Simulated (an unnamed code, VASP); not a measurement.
# Cross-check of Si8H (H-terminated Si(111)) between VASP and the unnamed code

Aim: how closely do two programs agree when they are given the same cell, functional and k mesh? The structure shown is the end of the VASP relaxation below.

Calculated with the unnamed code; plane waves, with VASP 6.6.1 beside it; single point at PBE and band structure at PBE.

### Step 1. Starting point

The cell holds 18 atoms: 16 Si and 2 H. Cell: a = 3.867 Å, b = 3.867 Å, c = 41.831 Å, α = 90.0°, β = 90.0°, γ = 60.0°. It derives from Si. As first built, before any earlier steps moved the atoms: 16 layers of Si at this functional's lattice, H on top and H below. Vacuum lies along c.

### Step 2. VASP: relaxation, PBE

This run makes the geometry at which the two programs are then compared.

Lines of VASP's logs that name or quote its potential files are left out.

INCAR

```
SYSTEM = Si8H
PREC = Normal
ENCUT = 320
EDIFF = 1E-05
NELM = 120
ISMEAR = 0
SIGMA = 0.03
LREAL = Auto
ALGO = Fast
GGA = PE
NBANDS = 51
LORBIT = 11
LWAVE = .FALSE.
LCHARG = .FALSE.
KPAR = 4
IBRION = 2
NSW = 60
ISIF = 2
EDIFFG = -0.03
POTIM = 0.4
MAXMIX = 40
IDIPOL = 3
LDIPOL = .TRUE.
DIPOL = 0.5 0.5 0.5
```

POSCAR

```
Si8H
1.0
    3.8669468309      0.0000000000      0.0000000000
    1.9334734154      3.3488741906      0.0000000000
    0.0000000000      0.0000000000     41.8307792788
Si H
16 2
Direct
    0.3333333300      0.3333333300      0.2263883200
    0.6666666700      0.6666666700      0.2452580900
    0.6666666700      0.6666666700      0.3018674100
    0.0000000000      0.0000000000      0.3207371800
    0.0000000000      0.0000000000      0.3773464900
    0.3333333300      0.3333333300      0.3962162600
    0.3333333300      0.3333333300      0.4528255700
    0.6666666700      0.6666666700      0.4716953400
    0.6666666700      0.6666666700      0.5283046600
    0.0000000000      0.0000000000      0.5471744300
    0.0000000000      0.0000000000      0.6037837400
    0.3333333300      0.3333333300      0.6226535100
    0.3333333300      0.3333333300      0.6792628200
    0.6666666700      0.6666666700      0.6981325900
    0.6666666700      0.6666666700      0.7547419100
    0.0000000000      0.0000000000      0.7736116800
    0.3333333300      0.3333333300      0.1912467400
    0.0000000000      0.0000000000      0.8087532600
```

KPOINTS

```
Automatic mesh
0
Gamma
9 9 1
0 0 0
```

The projector-augmented-wave data sets are Si and H (PBE family, release 64).

On the command line:

```
mpirun -np 4 vasp_std
```

Numbers of over 12 decimals in the logs are rounded to 6 here.

Log:

```text
[banner, memory and clock lines left out]
running    4 mpi-ranks, on    1 nodes
 distrk:  each k-point on    1 cores,    4 groups
 distr:  one band on    1 cores,    1 groups

 POSCAR found type information on POSCAR SiH
 POSCAR found :  2 types and      18 ions
 LDA part: xc-table for (Slater+PW92), standard interpolation
 POSCAR, INCAR and KPOINTS ok, starting setup
 FFT: planning ... GRIDC
 FFT: planning ... GRID_SOFT
 FFT: planning ... GRID
 WAVECAR not read
 entering main loop
       N       E                     dE             d eps       ncg     rms          rms(c)
DAV:   1     0.173660554289E+03    0.17366E+03   -0.17872E+04  1224   0.687E+02
DAV:   2    -0.779193572871E+02   -0.25158E+03   -0.23739E+03  1646   0.149E+02
DAV:   3    -0.947120269355E+02   -0.16793E+02   -0.16505E+02  1461   0.373E+01
DAV:   4    -0.953244212184E+02   -0.61239E+00   -0.60977E+00  1872   0.813E+00
DAV:   5    -0.953416137778E+02   -0.17193E-01   -0.17180E-01  1680   0.133E+00    0.146E+01
RMM:   6    -0.939752751971E+02    0.13663E+01   -0.65635E-01  1224   0.216E+00    0.877E+00
RMM:   7    -0.933303007459E+02    0.64497E+00   -0.17865E+00  1251   0.372E+00    0.725E-01
RMM:   8    -0.933281664975E+02    0.21342E-02   -0.15377E-01  1252   0.126E+00    0.284E-01
RMM:   9    -0.933296683782E+02   -0.15019E-02   -0.36614E-02  1364   0.595E-01    0.274E-01
RMM:  10    -0.933300955802E+02   -0.42720E-03   -0.74698E-03  1444   0.273E-01    0.290E-01
RMM:  11    -0.933294089651E+02    0.68662E-03   -0.13069E-03  1338   0.112E-01    0.467E-01
RMM:  12    -0.933294249270E+02   -0.15962E-04   -0.46141E-03  1230   0.180E-01    0.441E-01
RMM:  13    -0.933295042633E+02   -0.79336E-04   -0.36345E-04  1249   0.632E-02    0.272E-01
RMM:  14    -0.933295338587E+02   -0.29595E-04   -0.10406E-04  1176   0.320E-02    0.236E-01
RMM:  15    -0.933296717417E+02   -0.13788E-03   -0.20833E-05   896   0.152E-02    0.241E-01
RMM:  16    -0.933304578191E+02   -0.78608E-03   -0.95130E-04  1441   0.650E-02    0.792E-02
RMM:  17    -0.933304712466E+02   -0.13428E-04   -0.36573E-05  1035   0.194E-02    0.900E-02
RMM:  18    -0.933304690590E+02    0.21877E-05   -0.99593E-06   833   0.998E-03
   1 F= -.93330469E+02 E0= -.93330469E+02  d E =-.933305E+02
[... from here on, the cycles between the ionic steps are left out ...]
   2 F= -.93352459E+02 E0= -.93352459E+02  d E =-.219896E-01
   3 F= -.93357380E+02 E0= -.93357380E+02  d E =-.269113E-01
   4 F= -.93357371E+02 E0= -.93357371E+02  d E =-.269019E-01
   5 F= -.93357632E+02 E0= -.93357632E+02  d E =-.261249E-03
   6 F= -.93357755E+02 E0= -.93357755E+02  d E =-.384376E-03
   7 F= -.93357886E+02 E0= -.93357886E+02  d E =-.130364E-03
   8 F= -.93358084E+02 E0= -.93358084E+02  d E =-.328527E-03
 curvature:  -2.52 expect dE=-0.973E-03 dE for cont linesearch -0.102E-05
 trial: gam= 0.44753 g(F)=  0.386E-03 g(S)=  0.000E+00 ort = 0.173E-04 (trialstep = 0.819E+00)
 search vector abs. value=  0.548E-03
 bond charge predicted
       N       E                     dE             d eps       ncg     rms          rms(c)
DAV:   1    -0.933583069406E+02   -0.22133E-03   -0.27126E-03  1374   0.177E-01    0.348E-02
RMM:   2    -0.933583758920E+02   -0.68951E-04   -0.18594E-04  1240   0.467E-02    0.614E-02
RMM:   3    -0.933584259670E+02   -0.50075E-04   -0.89519E-05  1171   0.277E-02    0.741E-02
RMM:   4    -0.933584381706E+02   -0.12204E-04   -0.20087E-05   856   0.147E-02    0.873E-02
RMM:   5    -0.933584348562E+02    0.33144E-05   -0.11688E-05   814   0.100E-02
   9 F= -.93358435E+02 E0= -.93358435E+02  d E =-.350956E-03
 trial-energy change:   -0.000351  1 .order   -0.000229   -0.000322   -0.000135
 step:   0.9279(harm=  1.4108)  dis= 0.00181  next Energy=   -93.358444 (dE=-0.360E-03)
 reached required accuracy - stopping structural energy minimisation
```

Parts of OUTCAR (step 2):

```text
ion  position               nearest neighbor table
   1  0.333  0.333  0.226-  17 1.47   2 2.37   2 2.37   2 2.37
   2  0.667  0.667  0.245-   1 2.37   1 2.37   1 2.37   3 2.37
   3  0.667  0.667  0.302-   4 2.37   4 2.37   4 2.37   2 2.37
   4  0.000  0.000  0.321-   5 2.37   3 2.37   3 2.37   3 2.37
   5  0.000  0.000  0.377-   4 2.37   6 2.37   6 2.37   6 2.37
   6  0.333  0.333  0.396-   7 2.37   5 2.37   5 2.37   5 2.37
   7  0.333  0.333  0.453-   6 2.37   8 2.37   8 2.37   8 2.37
   8  0.667  0.667  0.472-   7 2.37   7 2.37   7 2.37   9 2.37
   9  0.667  0.667  0.528-  10 2.37  10 2.37  10 2.37   8 2.37
  10  0.000  0.000  0.547-  11 2.37   9 2.37   9 2.37   9 2.37
  11  0.000  0.000  0.604-  10 2.37  12 2.37  12 2.37  12 2.37
  12  0.333  0.333  0.623-  13 2.37  11 2.37  11 2.37  11 2.37
  13  0.333  0.333  0.679-  12 2.37  14 2.37  14 2.37  14 2.37
  14  0.667  0.667  0.698-  13 2.37  13 2.37  13 2.37  15 2.37
  15  0.667  0.667  0.755-  16 2.37  16 2.37  16 2.37  14 2.37
  16  0.000  0.000  0.774-  18 1.47  15 2.37  15 2.37  15 2.37
  17  0.333  0.333  0.191-   1 1.47
  18  0.000  0.000  0.809-  16 1.47

  LATTYP: Found a hexagonal cell.
 ALAT       =     3.8669468308
 C/A-ratio  =    10.8175211889

 Subroutine GETGRP returns: Found 12 space group operations
 (whereof  6 operations were pure point group operations)

The static configuration has the point symmetry C_3v.
 The point group associated with its full space group is D_3d.

 Found     12 irreducible k-points:

   k-points           NKPTS =     12   k-points in BZ     NKDIM =     12   number of bands    NBANDS=     51

   dimension x,y,z NGX =    18 NGY =   18 NGZ =  192
   dimension x,y,z NGXF=    36 NGYF=   36 NGZF=  384

   ENCUT  =  320.0 eV  23.52 Ry    4.85 a.u.   5.64  5.64 61.01*2*pi/ulx,y,z

   NELECT =      66.0000    total number of electrons

 k-points in reciprocal lattice and weights: Automatic mesh
   0.00000000  0.00000000  0.00000000       0.012
   0.11111111 -0.00000000  0.00000000       0.074
   0.22222222  0.00000000  0.00000000       0.074
   0.33333333 -0.00000000  0.00000000       0.074
   0.44444444  0.00000000  0.00000000       0.074
   0.22222222  0.11111111  0.00000000       0.074
   0.33333333  0.11111111  0.00000000       0.148
   0.44444444  0.11111111  0.00000000       0.148
  -0.44444444  0.11111111  0.00000000       0.074
   0.44444444  0.22222222  0.00000000       0.074
  -0.44444444  0.22222222  0.00000000       0.148
  -0.33333333  0.33333333  0.00000000       0.025

 dipolmoment           0.000000      0.000000     -0.000000 electrons x Angstroem

 average (electrostatic) potential at core
       1 -87.3988       2 -87.3992       3 -87.4824       4 -87.4807       5 -87.4793
       6 -87.4821       7 -87.4845       8 -87.4816       9 -87.4816      10 -87.4845
      11 -87.4821      12 -87.4793      13 -87.4807      14 -87.4824      15 -87.3992
      16 -87.3988      17 -34.9019      18 -34.9019

 E-fermi :   1.7417

 k-point     1 :       0.0000    0.0000    0.0000
  band No.  band energies     occupation
    ...
     29       1.2483      2.00000
     30       1.4319      2.00000
     31       1.4319      2.00000
     32       1.5705      2.00000
     33       1.5705      2.00000
     34       3.1110      0.00000
     35       3.1855      0.00000
     36       3.3008      0.00000
     37       3.4703      0.00000
     38       3.6719      0.00000
    ...

 k-point     2 :       0.1111   -0.0000    0.0000
  band No.  band energies     occupation
    ...
     29       0.7919      2.00000
     30       1.0354      2.00000
     31       1.1730      2.00000
     32       1.2564      2.00000
     33       1.4078      2.00000
     34       3.7515      0.00000
     35       3.7874      0.00000
     36       3.8444      0.00000
     37       3.9072      0.00000
     38       3.9403      0.00000
    ...

 k-point     3 :       0.2222    0.0000    0.0000
  band No.  band energies     occupation
    ...
     29       0.3245      2.00000
     30       0.5889      2.00000
     31       0.8239      2.00000
     32       0.8362      2.00000
     33       1.0063      2.00000
     34       3.0029      0.00000
     35       3.2152      0.00000
     36       3.3413      0.00000
     37       3.5331      0.00000
     38       3.8113      0.00000
    ...

  Total       -0.3104856     -0.3104856     -0.6936027      0.0000000      0.0000000      0.0000000
  in kB       -0.9183093     -0.9183093     -2.0514379      0.0000000      0.0000000      0.0000000
  external PRESSURE =      -1.2960189 kB  Pullay stress =       0.0000000 kB

  energy-cutoff  :      320.00
  volume of cell :      541.71
      direct lattice vectors                 reciprocal lattice vectors
     3.866946831  0.000000000  0.000000000     0.258601952 -0.149303907  0.000000000
     1.933473415  3.348874191  0.000000000     0.000000000  0.298607814  0.000000000
     0.000000000  0.000000000 41.830779279     0.000000000  0.000000000  0.023905842

 POSITION                                       TOTAL-FORCE (eV/Angst)
 -----------------------------------------------------------------------------------
      1.93347      1.11629      9.49947         0.000000      0.000000      0.006538
      3.86695      2.23258     10.25968         0.000000      0.000000      0.006968
      3.86695      2.23258     12.62492        -0.000000      0.000000      0.025888
      0.00000      0.00000     13.41737        -0.000000      0.000000      0.011035
      0.00000      0.00000     15.78337        -0.000000     -0.000000      0.002112
      1.93347      1.11629     16.57469         0.000000      0.000000      0.005190
      1.93347      1.11629     18.94517        -0.000000     -0.000000     -0.014009
      3.86695      2.23258     19.73445        -0.000000     -0.000000     -0.010250
      3.86695      2.23258     22.09633         0.000000      0.000000      0.010250
      0.00000      0.00000     22.88561         0.000000      0.000000      0.014009
      0.00000      0.00000     25.25609        -0.000000      0.000000     -0.005190
      1.93347      1.11629     26.04741         0.000000      0.000000     -0.002112
      1.93347      1.11629     28.41341         0.000000      0.000000     -0.011035
      3.86695      2.23258     29.20586         0.000000      0.000000     -0.025888
      3.86695      2.23258     31.57110         0.000000     -0.000000     -0.006968
      0.00000      0.00000     32.33131        -0.000000      0.000000     -0.006538
      1.93347      1.11629      7.99342         0.000000      0.000000      0.006305
      3.86695      0.00000     33.83736        -0.000000     -0.000000     -0.006305
 -----------------------------------------------------------------------------------
    total drift:                                0.000000      0.000000      0.000008

  FREE ENERGIE OF THE ION-ELECTRON SYSTEM (eV)
  ---------------------------------------------------
  free  energy   TOTEN  =       -93.3584348562 eV

  energy  without entropy=      -93.3584348562  energy(sigma->0) =      -93.35843486

 reached required accuracy - stopping structural energy minimisation

 vacuum level on the upper side and lower side of the slab         6.156         6.156

 total charge
# of ion       s       p       d       tot
------------------------------------------
    1        0.742   0.960   0.000   1.702
    2        0.746   0.948   0.000   1.694
    3        0.749   0.932   0.000   1.681
    4        0.751   0.931   0.000   1.682
    5        0.751   0.931   0.000   1.682
    6        0.751   0.930   0.000   1.681
    7        0.751   0.930   0.000   1.681
    8        0.751   0.932   0.000   1.683
    9        0.751   0.932   0.000   1.683
   10        0.751   0.930   0.000   1.681
   11        0.751   0.930   0.000   1.681
   12        0.751   0.931   0.000   1.682
   13        0.751   0.931   0.000   1.682
   14        0.749   0.932   0.000   1.681
   15        0.746   0.948   0.000   1.694
   16        0.742   0.960   0.000   1.702
   17        0.561   0.012   0.000   0.574
   18        0.561   0.012   0.000   0.574
--------------------------------------------------
tot         13.108  15.013   0.000  28.121

[... 3 further parts left out ...]
```

The gap is read on the k-mesh alone, so it is an upper bound where the band edges lie off the mesh. The run keeps the 12 symmetry operations of its start, so it cannot find a distortion of lower symmetry.

(Continued in part 2 of 3.)

[Lines on the potential files, build, host, timing and source positions are cut from VASP's logs without a mark.]

[Logs are printed without paths, hosts, clocks, repeated set-up lines and the standing remarks that a program may print on its own settings, such as how far it seeks lower states.]

[Hosts, paths, dates, database ids (printed as entryN), source tags and the programs' standing remarks are cut or masked in the printed files.]
